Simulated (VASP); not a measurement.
VASP runs on MnAs (space group P6_3/mmc) share one base input (PBE GGA, plane waves, VASP's PBE PAW potentials (set 64)) and change the settings named in each case.

File KPOINTS:
```
kpoints
0
gamma
  7 7 2
0 0 0
```

INCAR:
```
SYSTEM=MnAs
PREC=Accurate; ENCUT=300; LREAL=.False.
LASPH=.True.
EDIFF=1E-6; NELM=100; ALGO=Normal
LMAXMIX=4
ISMEAR=0; SIGMA=0.272
GGA=PE
MAGMOM=4*4.0 4*0.0
ISPIN=2
ISIF=2
LWAVE=.False.; LCHARG=.False.; LORBIT=11
```

### POSCAR
```
MnAs
1.0
  3.5399740000   0.0000000000   0.0000000000
 -1.7699870000   3.0657070000   0.0000000000
  0.0000000000   0.0000000000  11.9425490000
Mn As
4 4
Direct
  0.3333330000   0.6666670000   0.1250000000
  0.6666670000   0.3333330000   0.6250000000
  0.6666670000   0.3333330000   0.8750000000
  0.3333330000   0.6666670000   0.3750000000
  0.0000000000   0.0000000000   0.0000000000
  0.0000000000   0.0000000000   0.5000000000
  0.3333330000   0.6666670000   0.7500000000
  0.6666670000   0.3333330000   0.2500000000
```

POTCAR, in this order: Mn_pv As (PBE.64 set). Program: vasp_std.

```json
[
 {"change": "base run", "E(σ→0) (eV/atom)": "-6.9602", "pressure (GPa)": "1.58", "largest force (eV/Å)": "0.026", "moment (μB)": "12.72", "−TS (eV)": "-0.2274"},
 {"change": "ENCUT = 120", "E(σ→0) (eV/atom)": "18.0920", "pressure (GPa)": "-1290.97", "largest force (eV/Å)": "3.999", "moment (μB)": "5.92", "−TS (eV)": "-0.3860"},
 {"change": "ENCUT = 150", "E(σ→0) (eV/atom)": "-1.1256", "pressure (GPa)": "-467.83", "largest force (eV/Å)": "0.038", "moment (μB)": "11.27", "−TS (eV)": "-0.2578"},
 {"change": "ENCUT = 180", "E(σ→0) (eV/atom)": "-5.6488", "pressure (GPa)": "-166.30", "largest force (eV/Å)": "0.095", "moment (μB)": "12.10", "−TS (eV)": "-0.2786"},
 {"change": "ENCUT = 210", "E(σ→0) (eV/atom)": "-6.6745", "pressure (GPa)": "-54.88", "largest force (eV/Å)": "0.022", "moment (μB)": "12.60", "−TS (eV)": "-0.2374"},
 {"change": "ENCUT = 240", "E(σ→0) (eV/atom)": "?", "pressure (GPa)": "?", "largest force (eV/Å)": "?", "moment (μB)": "?", "−TS (eV)": "?"},
 {"change": "ENCUT = 270", "E(σ→0) (eV/atom)": "-6.9489", "pressure (GPa)": "-1.86", "largest force (eV/Å)": "0.025", "moment (μB)": "12.71", "−TS (eV)": "-0.2280"},
 {"change": "ENCUT = 345", "E(σ→0) (eV/atom)": "-6.9596", "pressure (GPa)": "1.67", "largest force (eV/Å)": "0.026", "moment (μB)": "12.72", "−TS (eV)": "-0.2274"},
 {"change": "ENCUT = 390", "E(σ→0) (eV/atom)": "-6.9574", "pressure (GPa)": "1.30", "largest force (eV/Å)": "0.025", "moment (μB)": "12.72", "−TS (eV)": "-0.2277"},
 {"change": "ENCUT = 450", "E(σ→0) (eV/atom)": "-6.9577", "pressure (GPa)": "1.58", "largest force (eV/Å)": "0.025", "moment (μB)": "12.72", "−TS (eV)": "-0.2278"},
 {"change": "ENCUT = 525", "E(σ→0) (eV/atom)": "-6.9583", "pressure (GPa)": "1.90", "largest force (eV/Å)": "0.025", "moment (μB)": "12.72", "−TS (eV)": "-0.2278"},
 {"change": "ENCUT = 600", "E(σ→0) (eV/atom)": "-6.9583", "pressure (GPa)": "1.88", "largest force (eV/Å)": "0.025", "moment (μB)": "12.72", "−TS (eV)": "-0.2278"}
]
```

Problem. Some entries are withheld; supply them.

Solution. 
- ENCUT = 240, E(σ→0) (eV/atom): -6.8982
- ENCUT = 240, pressure (GPa): -15.00
- ENCUT = 240, largest force (eV/Å): 0.025
- ENCUT = 240, moment (μB): 12.67
- ENCUT = 240, −TS (eV): -0.2296

Energies of different potentials or functionals have different zeros.  The moments were started parallel, and other spin orders were not tried in this run.

The structure was generated: MnAs was put into an ordered model structure, which need not be its known phase. The cell was not relaxed at this level.
